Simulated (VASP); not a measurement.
# Al in VASP: notebook

Al is run at these levels: PBE; tasks: single point.

Program: VASP 6.6.1. These are calculated values, not measurements. Logs are shortened: lines on timing, memory, paths and dates and some standing lists are left out, and cuts for length are marked.

### 1 The cell of the first run

The cell holds a slab with vacuum, 24 atoms: a = 5.728 Å, b = 8.591 Å, c = 18.075 Å, α = 90.00°, β = 90.00°, γ = 90.00°.

### 2 Single point, PBE

Input file INCAR:

```
PREC     = Accurate       # precision mode
ENCUT    = 520            # plane-wave cutoff, eV
EDIFF    = 1E-6           # SCF threshold, eV
ISMEAR   = -1             # smearing method
SIGMA    = 0.05           # smearing width, eV
LREAL    = Auto         
LASPH    = True           # aspherical terms in the spheres
NELM     = 100            # most SCF steps
ALGO     = Normal         # electronic algorithm
ISIF     = 2              # what is computed and relaxed
LWAVE    = False          # write WAVECAR
LCHARG   = False          # write CHGCAR
GGA      = PE             # functional
NBANDS   = 54             # bands
```

Input file KPOINTS:

```
Automatic mesh
0
Gamma
  2 1 1
```

Input file POSCAR:

```
Al
1.0
    5.7275650000      0.0000000000      0.0000000000
    0.0000000000      8.5913470000      0.0000000000
    0.0000000000      0.0000000000     18.0750000000
Al
24
Direct
    0.2500015277      0.1666676948      0.0553250346
    0.7500045831      0.1666676948      0.0553250346
    0.2500015277      0.5000030845      0.0553250346
    0.7500045831      0.5000030845      0.0553250346
    0.2500015277      0.8333384742      0.0553250346
    0.7500045831      0.8333384742      0.0553250346
   -0.0954506845     -0.0052029094      0.1876901798
    0.4268480585     -0.0151198642      0.1736210235
   -0.0140897572      0.3341385233      0.1614439834
    0.4948525246      0.3039220742      0.1739695712
   -0.0077694448      0.6606298174      0.1759059474
    0.5051710456      0.6559390512      0.1620525588
    0.1454195631      0.1588458713      0.2845809129
    0.6218698522      0.1528980264      0.3037897649
    0.2234981183      0.4863498122      0.2778976487
    0.7607246710      0.4611383989      0.2825338866
    0.2126034362      0.8048330489      0.2843706777
    0.6957406856      0.8017718293      0.2813222683
   -0.1214652300      0.0563590319      0.4133997234
    0.3489615570     -0.0510630056      0.4013831259
    0.1958773056      0.3045622532      0.4180857538
    0.6575743793      0.3396673420      0.4126251729
   -0.0507545528      0.6066103488      0.4049847856
    0.4220990945      0.6465691585      0.3947551867
```

Potentials or basis: VASP PAW PBE potentials, release 64 (Al).

Started as:

```bash
cat potpaw_PBE.64/Al/POTCAR > POTCAR
mpirun -np 1 vasp_std > vasp.out
```

OUTCAR:

```text
PREC = Accurate
   ENCUT = 520
   EDIFF = 1E-6
   ISMEAR = -1
   LREAL = Auto
   LASPH = True
   NELM = 100
   ISIF = 2
   GGA = PE

 ion  position               nearest neighbor table
   1  0.250  0.167  0.055-  10 2.82   8 2.83   9 2.83   5 2.86   2 2.86   2 2.86   3 2.86
   2  0.750  0.167  0.055-   9 2.75  10 2.85   6 2.86   1 2.86   1 2.86   4 2.86   7 2.95   8 3.23

   3  0.250  0.500  0.055-  12 2.77   9 2.83   4 2.86   4 2.86   5 2.86   1 2.86  11 2.97  10 3.07

   4  0.750  0.500  0.055-  12 2.74   9 2.75   3 2.86   3 2.86   6 2.86   2 2.86  11 2.93  10 3.09

   5  0.250  0.833  0.055-   8 2.70  12 2.86   1 2.86   6 2.86   6 2.86   3 2.86  11 3.02
   6  0.750  0.833  0.055-  12 2.83   2 2.86   5 2.86   5 2.86   4 2.86   7 2.90  11 2.98   8 3.11

   7  0.905  0.995  0.188-  13 2.64  18 2.65   8 2.75   6 2.90  11 2.92   2 2.95  17 2.97  14 2.98
                             9 2.99   8 3.00
   8  0.427  0.985  0.174-   5 2.70   7 2.75  10 2.77  17 2.81   1 2.83  12 2.87  18 2.94  13 2.98
                            14 2.98   7 3.00   6 3.11   2 3.23
   9  0.986  0.334  0.161-   4 2.75   2 2.75  16 2.76  11 2.82  15 2.83   3 2.83  10 2.83   1 2.83
                            13 2.84  10 2.94   7 2.99
  10  0.495  0.304  0.174-   8 2.77  14 2.78   1 2.82  16 2.83   9 2.83   2 2.85  15 2.90   9 2.94
                            12 3.03   3 3.07  13 3.09   4 3.09
  11  0.992  0.661  0.176-  17 2.64  15 2.72  12 2.80   9 2.82  18 2.83  16 2.90   7 2.92   4 2.93
                            12 2.95   3 2.97   6 2.98   5 3.02
  12  0.505  0.656  0.162-  18 2.72   4 2.74   3 2.77  11 2.80   6 2.83   5 2.86   8 2.87  11 2.95
                            15 3.02  10 3.03  17 3.05  16 3.11
  13  0.145  0.159  0.285-   7 2.64  21 2.73  14 2.75   9 2.84  15 2.85  19 2.92   8 2.98  20 3.01
                            14 3.02  17 3.07  10 3.09
  14  0.622  0.153  0.304-  22 2.55  19 2.60  13 2.75  10 2.78  16 2.79  20 2.94   8 2.98   7 2.98
                            13 3.02  18 3.07
  15  0.223  0.486  0.278-  16 2.66  11 2.72  17 2.74  24 2.77   9 2.83  13 2.85  10 2.90  23 2.97
                            21 2.98  12 3.02  16 3.09
  16  0.761  0.461  0.283-  22 2.64  15 2.66  23 2.76   9 2.76  14 2.79  10 2.83  11 2.90  18 2.95
                            15 3.09  12 3.11  24 3.23
  17  0.213  0.805  0.284-  20 2.57  11 2.64  24 2.70  15 2.74  18 2.77   8 2.81  18 2.96   7 2.97
                            12 3.05  13 3.07  23 3.15
  18  0.696  0.802  0.281-   7 2.65  12 2.72  17 2.77  11 2.83  24 2.90   8 2.94  16 2.95  17 2.96
                            14 3.07  23 3.15  20 3.20
  19  0.879  0.056  0.413-  14 2.60  22 2.74  21 2.80  20 2.86  13 2.92  20 3.18
  20  0.349  0.949  0.401-  17 2.57  24 2.63  19 2.86  14 2.94  13 3.01  19 3.18  21 3.19  18 3.20

  21  0.196  0.305  0.418-  22 2.66  13 2.73  19 2.80  23 2.96  15 2.98  22 3.10  20 3.19  24 3.24

  22  0.658  0.340  0.413-  14 2.55  16 2.64  21 2.66  19 2.74  23 2.84  24 2.98  21 3.10
  23  0.949  0.607  0.405-  24 2.74  16 2.76  22 2.84  21 2.96  15 2.97  24 3.04  18 3.15  17 3.15

  24  0.422  0.647  0.395-  20 2.63  17 2.70  23 2.74  15 2.77  18 2.90  22 2.98  23 3.04  16 3.23
                            21 3.24

  LATTYP: Found a simple orthorhombic cell.
 ALAT       =     5.7275650000
 B/A-ratio  =     1.4999999127
 C/A-ratio  =     3.1557913354

  Lattice vectors:

 A1 = (   5.7275650000,   0.0000000000,   0.0000000000)
 A2 = (   0.0000000000,   8.5913470000,   0.0000000000)
 A3 = (   0.0000000000,   0.0000000000,  18.0750000000)

Analysis of symmetry for initial positions (statically):
=====================================================================
 Subroutine PRICEL returns:
 Original cell was already a primitive cell.

 Routine SETGRP: Setting up the symmetry group for a
 simple orthorhombic supercell.

 Subroutine GETGRP returns: Found  1 space group operations
 (whereof  1 operations were pure point group operations)
 out of a pool of  8 trial point group operations.

The static configuration has the point symmetry C_1 .

Analysis of symmetry for dynamics (positions and initial velocities):
=====================================================================
 Subroutine PRICEL returns:
 Original cell was already a primitive cell.

 Routine SETGRP: Setting up the symmetry group for a
 simple orthorhombic supercell.

 Subroutine GETGRP returns: Found  1 space group operations
 (whereof  1 operations were pure point group operations)
 out of a pool of  8 trial point group operations.

The dynamic configuration has the point symmetry C_1 .

 Subroutine INISYM returns: Found  1 space group operations
 (whereof  1 operations are pure point group operations),
 and found     1 'primitive' translations

----------------------------------------------------------------------------------------

                                     Primitive cell

  volume of cell :     889.4255

  direct lattice vectors                    reciprocal lattice vectors
     5.727565000  0.000000000  0.000000000     0.174594265  0.000000000  0.000000000
     0.000000000  8.591347000  0.000000000     0.000000000  0.116396183  0.000000000
     0.000000000  0.000000000 18.075000000     0.000000000  0.000000000  0.055325035

  length of vectors
     5.727565000  8.591347000 18.075000000     0.174594265  0.116396183  0.055325035

  position of ions in fractional coordinates (direct lattice)
     0.250001528  0.166667695  0.055325035
     0.750004583  0.166667695  0.055325035
     0.250001528  0.500003085  0.055325035
     0.750004583  0.500003085  0.055325035
     0.250001528  0.833338474  0.055325035
     0.750004583  0.833338474  0.055325035
[... 16 lines left out ...]
     0.949245447  0.606610349  0.404984786
     0.422099094  0.646569159  0.394755187

  ion indices of the primitive-cell ions
   primitive index   ion index
                 1           1
                 2           2
                 3           3
                 4           4
                 5           5
                 6           6
[... 16 lines left out ...]
                23          23
                24          24

----------------------------------------------------------------------------------------

 KPOINTS: Automatic mesh

Automatic generation of k-mesh.
 Grid dimensions read from file:
 generate k-points for:    2    1    1

 Generating k-lattice:

  Cartesian coordinates                     Fractional coordinates (reciprocal lattice)
     0.087297132  0.000000000  0.000000000     0.500000000  0.000000000  0.000000000
     0.000000000  0.116396183  0.000000000     0.000000000  1.000000000  0.000000000
     0.000000000  0.000000000  0.055325035     0.000000000  0.000000000  1.000000000

  Length of vectors
     0.087297132  0.116396183  0.055325035

  Shift w.r.t. Gamma in fractional coordinates (k-lattice)
     0.000000000  0.000000000  0.000000000

 Subroutine IBZKPT returns following result:
 ===========================================

 Found      2 irreducible k-points:

 Following reciprocal coordinates:
            Coordinates               Weight
  0.000000  0.000000  0.000000      1.000000
  0.500000  0.000000  0.000000      1.000000
   k-points           NKPTS =      2   k-points in BZ     NKDIM =      2   number of bands    NBANDS=     54
   number of dos      NEDOS =    301   number of ions     NIONS =     24
   total plane-waves  NPLWV = 430080
   dimension x,y,z NGX =    48 NGY =   64 NGZ =  140
   dimension x,y,z NGXF=    96 NGYF=  128 NGZF=  280
   ions per type =              24
   NGX,Y,Z   is equivalent  to a cutoff of  13.93, 12.38, 12.88 a.u.
   NGXF,Y,Z  is equivalent  to a cutoff of  27.86, 24.77, 25.75 a.u.
 SYSTEM =  unknown system
   PREC   = accura    normal or accurate (medium, high low for compatibility)
   ISTART =      0    job   : 0-new  1-cont  2-samecut
   ICHARG =      2    charge: 1-file 2-atom 10-const
   ISPIN  =      1    spin polarized calculation?
   LNONCOLLINEAR =      F non collinear calculations
   LSORBIT =      F    spin-orbit coupling
   LASPH  =      T    aspherical Exc in radial PAW
   ENCUT  =  520.0 eV  38.22 Ry    6.18 a.u.  10.65 15.97 33.61*2*pi/ulx,y,z
   NELM   =    100;   NELMIN=  2; NELMDL= -5     # of ELM steps
   EDIFF  = 0.1E-05   stopping-criterion for ELM
   LREAL  =      T    real-space projection
   EDIFFG = 0.1E-04   stopping-criterion for IOM
   NSW    =      0    number of steps for IOM
   IBRION =     -1    ionic relax: 0-MD 1-quasi-New 2-CG
   NFREE  =      0    steps in history (QN), initial steepest desc. (CG)
   ISIF   =      2    stress and relaxation
   ISYM   =      2    0-nonsym 1-usesym 2-fastsym
   POTIM  = 0.5000    time-step for ionic-motion
   TEBEG  =    0.0;   TEEND  =   0.0 temperature during run
   PSTRESS=    0.0 pullay stress
   NELECT =      72.0000    total number of electrons
   NUPDOWN=      -1.0000    fix difference up-down
   EMIN   =  10.00;   EMAX   =-10.00  energy-range for DOS
   EFERMI =   0.00;   METHOD = LEGACY
   ISMEAR =    -1;   SIGMA  =   0.05  broadening in eV -4-tet -1-fermi 0-gaus
   EFERMI_NEDOS =   21; number of points for ismear=-14 and -15
   IALGO  =     38    algorithm
   IMIX   =      4    mixing-type and parameters
     AMIX     =   0.40;   BMIX     =  1.00
     AMIX_MAG =   1.60;   BMIX_MAG =  1.00
  volume/ion in A,a.u.               =      37.06       250.09
  Fermi-wavevector in a.u.,A,eV,Ry     =   0.708189  1.338283  6.823751  0.501532
  Thomas-Fermi vector in A             =   1.794438
   LORBIT       =      0    0 simple, 1 ext, 2 COOP (PROOUT), +10 PAW based schemes
   GGA     = PE    functional components
   LHFCALC =     F    Hartree Fock is set to
   AEXX    =    0.0000 exact exchange contribution
   IVDW    =     0    specifies the selected vdW correction
   LEPSILON=     F    determine dielectric tensor
   LRPA    =     F    only Hartree local field effects (RPA)
 non-spin polarized calculation
  energy-cutoff  :      520.00
  volume of cell :      889.43
 maximum number of plane-waves:     23949
 NGX is ok and might be reduce to    48
   NGX = 21   NGY = 31   NGZ = 67

 number of electron      72.0000000 magnetization

 Free energy of the ion-electron system (eV)
  ---------------------------------------------------
  ext. energy  EPLUGINS =         0.00000000
  ---------------------------------------------------
  free energy    TOTEN  =       -81.08347120 eV

  energy without entropy =      -80.97243176  energy(sigma->0) =      -81.02795148

 E-fermi :   1.1443     XC(G=0):  -5.7136

 val. band max:        1.1353380860   @ k =   0.0000   0.0000   0.0000
 cond. band min:       1.3233695188   @ k =   0.5000   0.0000   0.0000
 fundamental gap:      0.1880314328
 Fermi energy:         1.1442792842

 k-point     1 :       0.0000    0.0000    0.0000
  band No.  band energies     occupation
      1      -9.0443      2.00000
      2      -7.7441      2.00000
      3      -7.1347      2.00000
      4      -7.0009      2.00000
      5      -6.0327      2.00000
      6      -5.7886      2.00000
[... 40 lines left out ...]
     47       3.1216      0.00000
     48       3.1411      0.00000

 k-point     2 :       0.5000    0.0000    0.0000
  band No.  band energies     occupation
      1      -7.9722      2.00000
      2      -7.9097      2.00000
      3      -6.7098      2.00000
      4      -6.6269      2.00000
      5      -6.0757      2.00000
      6      -5.9962      2.00000
[... 40 lines left out ...]
     47       2.9060      0.00000
     48       3.0133      0.00000
 [bands above 48 left out]

------------------------ aborting loop because EDIFF is reached ----------------------------------------

  FORCE on cell =-STRESS in cart. coord.  units (eV):
  Direction    XX          YY          ZZ          XY          YZ          ZX
  --------------------------------------------------------------------------------------
  -------------------------------------------------------------------------------------
  Total      -21.7518141      9.1472503     -0.4081203      1.5958046      2.6267149      3.6347286
  in kB      -39.1828907     16.4775089     -0.7351724      2.8746217      4.7316644      6.5474618
  external PRESSURE =      -7.8135181 kB  Pullay stress =       0.0000000 kB

 VOLUME and BASIS-vectors are now :
 -----------------------------------------------------------------------------
  energy-cutoff  :      520.00
  volume of cell :      889.43
      direct lattice vectors                 reciprocal lattice vectors
     5.727565000  0.000000000  0.000000000     0.174594265  0.000000000  0.000000000
     0.000000000  8.591347000  0.000000000     0.000000000  0.116396183  0.000000000
     0.000000000  0.000000000 18.075000000     0.000000000  0.000000000  0.055325035

 POSITION                                       TOTAL-FORCE (eV/Angst)
 -----------------------------------------------------------------------------------
      1.43190      1.43190      1.00000         0.160450     -0.211129      0.209962
      4.29570      1.43190      1.00000        -0.299943     -0.364439      0.118139
      1.43190      4.29570      1.00000        -0.013578      0.000032      0.139492
      4.29570      4.29570      1.00000        -0.100506     -0.020889     -0.103255
      1.43190      7.15950      1.00000        -0.166685     -0.011617      0.123381
      4.29570      7.15950      1.00000         0.000470      0.264445      0.281765
[... 16 lines left out ...]
      5.43686      5.21160      7.32010        -0.275107      0.079961     -0.290471
      2.41760      5.55490      7.13520         0.517450     -0.412037      0.151686
 -----------------------------------------------------------------------------------
    total drift:                               -0.008669     -0.006640     -0.011012

  FREE ENERGIE OF THE ION-ELECTRON SYSTEM (eV)
  ---------------------------------------------------
  free  energy   TOTEN  =       -81.0834712017 eV

  energy  without entropy=      -80.9724317606  energy(sigma->0) =      -81.02795148
```

Wall time 4 min (1 thread of Intel Xeon 6975P-C, shared host); peak memory 0.76 GiB.

What came out:

- Free energy: -81.0835 eV
- Largest force: 1.356 eV/Å
- Band gap on the k mesh: zero (bands 36 and 37 overlap by 0.32 eV)

Forces in eV/Å, atoms in the order of the input:
```
Al   0.160 -0.211  0.210
Al  -0.300 -0.364  0.118
Al  -0.014  0.000  0.139
Al  -0.101 -0.021 -0.103
Al  -0.167 -0.012  0.123
Al   0.000  0.264  0.282
Al   0.402  0.060 -0.659
Al   0.127  0.119  0.078
Al   0.182 -0.374  0.279
Al  -0.104  0.425  0.027
Al  -0.171  0.169 -0.702
Al  -0.440 -0.149  0.336
Al   0.126 -0.179 -0.050
Al  -0.240 -0.719 -1.124
Al   0.768 -0.320  0.102
Al  -0.784  0.267 -0.586
Al  -0.373  0.274 -0.230
Al   0.030 -0.002  0.726
Al   0.313 -0.584  0.104
Al   0.254  0.660  0.167
Al  -0.266  0.261 -0.078
Al   0.353  0.768  0.979
Al  -0.275  0.080 -0.290
Al   0.517 -0.412  0.152
```

Caveat: the k points lie up to 0.73 Å⁻¹ apart; the atoms stand as in a frame of molecular dynamics.

### 3 Single point, PBE

Input file INCAR:

```
SYSTEM = Al
  ALGO = Normal
  EDIFF = 1E-7
  ENCUT = 520
  GGA = PE
  ISIF = 2
  ISMEAR = -1
  LASPH = .True.
  LCHARG = .True.
  LELF = .True.
  LREAL = Auto
  LVHAR = .True.
  LWAVE = .False.
  NBANDS = 54
  NELM = 60
  PREC = Accurate
  SIGMA = 0.05
```

Input file KPOINTS:

```
k-points
0
Gamma
  2 1 1
  0 0 0
```

Input file POSCAR:

```
Al
1.0
    5.7275650000      0.0000000000      0.0000000000
    0.0000000000      8.5913470000      0.0000000000
    0.0000000000      0.0000000000     18.0750000000
Al
24
Direct
    0.2500015277      0.1666676948      0.0553250346
    0.7500045831      0.1666676948      0.0553250346
    0.2500015277      0.5000030845      0.0553250346
    0.7500045831      0.5000030845      0.0553250346
    0.2500015277      0.8333384742      0.0553250346
    0.7500045831      0.8333384742      0.0553250346
    0.1049660720      0.0039109118      0.1739031812
    0.5531670090      0.0518661393      0.1779087137
    0.0282842709      0.3688827840      0.1865338866
    0.4821595215      0.3865750039      0.1762268326
   -0.0252288713      0.6884717845      0.1677565698
    0.4749836973      0.7251249426      0.1882876902
    0.2854965417      0.2800142981      0.3101466113
    0.8140283000      0.2330135193      0.2941189488
    0.2007834045      0.6068431411      0.2984343015
    0.7205330712      0.5619840521      0.2915352697
    0.2972816546      0.9396198291      0.3166196404
    0.7646181231      0.8954009191      0.2915905947
    0.0008031336      0.1304568422      0.4176984786
    0.4892829675      0.0901721232      0.4247966805
    0.0813609274      0.4417817136      0.4246362379
    0.5959949822      0.4255328064      0.4219751037
   -0.0677251153      0.7623833608      0.4214605809
    0.4347571787      0.7298622672      0.4427994467
```

Potentials or basis: VASP PAW PBE potentials, release 64 (Al).

Started as:

```bash
cat potpaw_PBE.64/Al/POTCAR > POTCAR
mpirun -np 1 vasp_std > vasp.out
```

Wall time 4.5 min (1 thread of Intel Xeon 6975P-C, shared host); peak memory 0.76 GiB.

The run converged. Its results:

* Free energy: -80.5031 eV
* Largest force: 1.283 eV/Å
* Band gap on the k mesh: zero (bands 36 and 37 overlap by 0.40 eV)

Forces on the atoms (eV/Å):
```
Al  -0.018  0.253  0.166
Al   0.333  0.239  0.072
Al  -0.199  0.080  0.207
Al   0.145  0.154  0.228
Al   0.141 -0.071 -0.005
Al  -0.142  0.063  0.169
Al  -1.128  0.088  0.605
Al   0.181  0.208  0.373
Al  -0.265 -0.013 -0.692
Al   0.605 -0.345  0.195
Al   0.249 -0.042  0.165
Al  -0.098  0.020 -0.261
Al   0.312 -0.233 -0.177
Al  -0.872 -0.084 -0.286
Al   0.129  0.203  0.191
Al   0.236  0.009  0.017
Al  -0.745 -0.457 -0.427
Al   0.620  0.071  0.109
Al   0.186 -0.504  0.244
Al   0.357  0.069  0.046
Al   0.197  0.390 -0.082
Al  -0.243 -0.280 -0.104
Al   0.396 -0.029 -0.189
Al  -0.376  0.211 -0.566
```

Levels at points of the mesh, in eV from the Fermi level:
| k point | band 33 | band 34 | band 35 | band 36 | band 37 | band 38 | band 39 | band 40 |
| --- | --- | --- | --- | --- | --- | --- | --- | --- |
| (0.00, 0.00, 0.00) | -0.77 | -0.68 | -0.56 | -0.32 | -0.23 | -0.16 | -0.05 | 0.75 |
| (0.50, 0.00, 0.00) | -0.04 | -0.01 | 0.13 | 0.17 | 0.55 | 0.71 | 0.76 | 0.91 |

Caveat: the k points lie up to 0.73 Å⁻¹ apart; the atoms stand as in a frame of molecular dynamics.
